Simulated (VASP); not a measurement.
All values below come from TPSS meta-GGA, VASP's PBE PAW potentials (set 64) (plane waves; VASP).

The input files of a VASP run:

### KPOINTS
```
Regular mesh
0
Gamma
  6 6 4
```

KPOINTS_OPT:
```
k-points along high-symmetry lines
6
Line-mode
Reciprocal
  0.000000   0.000000   0.000000 ! GAMMA
  0.500000  -0.000000   0.000000 ! M

  0.500000  -0.000000   0.000000 ! M
  0.333333   0.333333   0.000000 ! K

  0.333333   0.333333   0.000000 ! K
  0.000000   0.000000   0.000000 ! GAMMA

  0.000000   0.000000   0.000000 ! GAMMA
  0.000000   0.000000   0.500000 ! A

  0.000000   0.000000   0.500000 ! A
  0.500000  -0.000000   0.500000 ! L

  0.500000  -0.000000   0.500000 ! L
  0.333333   0.333333   0.500000 ! H

  0.333333   0.333333   0.500000 ! H
  0.000000   0.000000   0.500000 ! A

  0.500000  -0.000000   0.500000 ! L
  0.500000  -0.000000   0.000000 ! M

  0.333333   0.333333   0.500000 ! H
  0.333333   0.333333   0.000000 ! K
```

**POSCAR**
```
Mg3Sb2
1
    2.2973803022    -3.9791795701     0.0000000000
    2.2973803022     3.9791795701     0.0000000000
    0.0000000000     0.0000000000     7.2467358128
Mg Sb
3 2
Direct
  0.0000000000   0.0000000000   0.0000000000
  0.3333330000   0.6666670000   0.6338043206
  0.6666670000   0.3333330000   0.3661956794
  0.3333330000   0.6666670000   0.2257289628
  0.6666670000   0.3333330000   0.7742710372
```

**INCAR**
```
NEDOS  =  601   ! DOS grid
LASPH  =  .TRUE.   ! aspherical one-centre terms
LMIXTAU  =  .TRUE.
LCHARG  =  .FALSE.
LEFG  =  .TRUE.
PREC  =  Accurate
NELM  =  100   ! most electronic steps
LREAL  =  .FALSE.   ! projection in real space or not
ISMEAR  =  -5
LORBIT  =  11
LWAVE  =  .FALSE.
LMAXMIX  =  4   ! l cut-off of mixed one-centre charges
EDIFF  =  1E-7
METAGGA  =  TPSS
SYSTEM  =  Mg3Sb2
ISIF  =  2   ! forces and stress, cell fixed
ALGO  =  Normal
ENCUT  =  520   ! plane-wave cut-off (eV)
```

POTCAR, in this order: Mg Sb (PBE.64 set). Program: vasp_std.

The resulting files:

### OSZICAR
```
       N       E                     dE             d eps       ncg     rms          rms(c)
DAV:   1     0.425459603614E+02    0.42546E+02   -0.56149E+03   576   0.114E+03
DAV:   2    -0.304915823947E+02   -0.73038E+02   -0.66685E+02   692   0.213E+02
DAV:   3    -0.388717238549E+02   -0.83801E+01   -0.79802E+01   908   0.791E+01
DAV:   4    -0.391457337416E+02   -0.27401E+00   -0.27253E+00   736   0.137E+01
DAV:   5    -0.391547446694E+02   -0.90109E-02   -0.90076E-02   844   0.316E+00    0.423E+00
DAV:   6    -0.414623993599E+02   -0.23077E+01   -0.84710E+00   576   0.391E+01    0.327E+00
DAV:   7    -0.421756531907E+02   -0.71325E+00   -0.18238E+00   592   0.116E+01    0.678E-01
DAV:   8    -0.421670128599E+02    0.86403E-02   -0.41511E-01   612   0.574E+00    0.994E-01
DAV:   9    -0.421803226441E+02   -0.13310E-01   -0.21037E-01   588   0.600E+00    0.363E-01
DAV:  10    -0.422728863540E+02   -0.92564E-01   -0.74926E-02   592   0.342E+00    0.723E-02
DAV:  11    -0.422722261620E+02    0.66019E-03   -0.16212E-02   648   0.170E+00    0.468E-02
DAV:  12    -0.422799892606E+02   -0.77631E-02   -0.65192E-03   592   0.911E-01    0.437E-02
DAV:  13    -0.422803663776E+02   -0.37712E-03   -0.10591E-03   704   0.237E-01    0.142E-02
DAV:  14    -0.422806950420E+02   -0.32866E-03   -0.39637E-04   616   0.295E-01    0.850E-03
DAV:  15    -0.422807337571E+02   -0.38715E-04   -0.55189E-05   628   0.102E-01    0.842E-03
DAV:  16    -0.422807452877E+02   -0.11531E-04   -0.79304E-06   664   0.341E-02    0.528E-03
DAV:  17    -0.422807440210E+02    0.12667E-05   -0.38850E-06   640   0.254E-02    0.266E-03
DAV:  18    -0.422807470440E+02   -0.30230E-05   -0.13649E-06   620   0.169E-02    0.664E-04
DAV:  19    -0.422807469058E+02    0.13820E-06   -0.64967E-08   476   0.278E-03    0.475E-04
DAV:  20    -0.422807469960E+02   -0.90192E-07   -0.68442E-08   384   0.354E-03
   1 F= -.42280747E+02 E0= -.42280747E+02  d E =0.000000E+00
       N       E                     dE             ncg
       N       E                     dE             ncg
       N       E                     dE             ncg
```

File OUTCAR:
```
------------------------ aborting loop because EDIFF is reached ----------------------------------------
  FORCE on cell =-STRESS in cart. coord.  units (eV):
  Direction    XX          YY          ZZ          XY          YZ          ZX
  --------------------------------------------------------------------------------------
  Total       -0.0025645     -0.0025645     -0.0186803      0.0000000      0.0000000      0.0000000
  in kB       -0.0310109     -0.0310109     -0.2258894      0.0000000      0.0000000      0.0000000
  external PRESSURE =      -0.0959704 kB  Pullay stress =       0.0000000 kB
  volume of cell :      132.49
      direct lattice vectors                 reciprocal lattice vectors
     2.297380302 -3.979179570  0.000000000     0.217639195 -0.125654043  0.000000000
     2.297380302  3.979179570  0.000000000     0.217639195  0.125654043  0.000000000
     0.000000000  0.000000000  7.246735813     0.000000000  0.000000000  0.137993164
 POSITION                                       TOTAL-FORCE (eV/Angst)
 -----------------------------------------------------------------------------------
      0.00000      0.00000      0.00000         0.000000     -0.000000     -0.000000
      2.29738      1.32640      4.59301         0.000000      0.000000     -0.011400
      2.29738     -1.32640      2.65372         0.000000     -0.000000      0.011400
      2.29738      1.32640      1.63580        -0.000000     -0.000000      0.002131
      2.29738     -1.32640      5.61094         0.000000      0.000000     -0.002131
 -----------------------------------------------------------------------------------
    total drift:                                0.000000     -0.000000     -0.000000
  FREE ENERGIE OF THE ION-ELECTRON SYSTEM (eV)
  ---------------------------------------------------
  free  energy   TOTEN  =       -42.2807469960 eV

  energy  without entropy=      -42.2807469960  energy(sigma->0) =      -42.28074700

 total charge

# of ion       s       p       d       tot
------------------------------------------
    1        0.140   0.093   0.018   0.252
    2        0.173   0.127   0.022   0.322
    3        0.173   0.127   0.022   0.322
    4        1.104   1.431   0.011   2.547
    5        1.104   1.431   0.011   2.547
--------------------------------------------------
tot          2.696   3.210   0.084   5.990

 Electric field gradients after diagonalization (V/A^2)
 (convention: |V_zz| > |V_xx| > |V_yy|)
----------------------------------------------------------------------
 ion       V_xx      V_yy      V_zz     asymmetry (V_yy - V_xx)/ V_zz
----------------------------------------------------------------------
   1      -0.645    -0.645     1.290       0.000
   2      -0.623    -0.623     1.245       0.000
   3      -0.623    -0.623     1.245       0.000
   4     -19.094   -19.093    38.187       0.000
   5     -19.094   -19.093    38.187       0.000
```
(Selected blocks of OUTCAR.)

The compound is Mg3Sb2 in the a-la2o3 structure. It was relaxed first.
